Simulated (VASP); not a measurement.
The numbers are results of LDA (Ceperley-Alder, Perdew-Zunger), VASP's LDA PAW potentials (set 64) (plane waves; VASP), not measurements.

Gaps are without spin-orbit coupling.

Order these relaxed crystals by band gap, smallest first: Li2S, Fm-3m (225); BeS, F-43m (216); AgI, F-43m (216); CsBH4, F-43m (216).

AgI, F-43m (216) (1.09 eV), BeS, F-43m (216) (2.83 eV), Li2S, Fm-3m (225) (3.12 eV), CsBH4, F-43m (216) (5.06 eV)
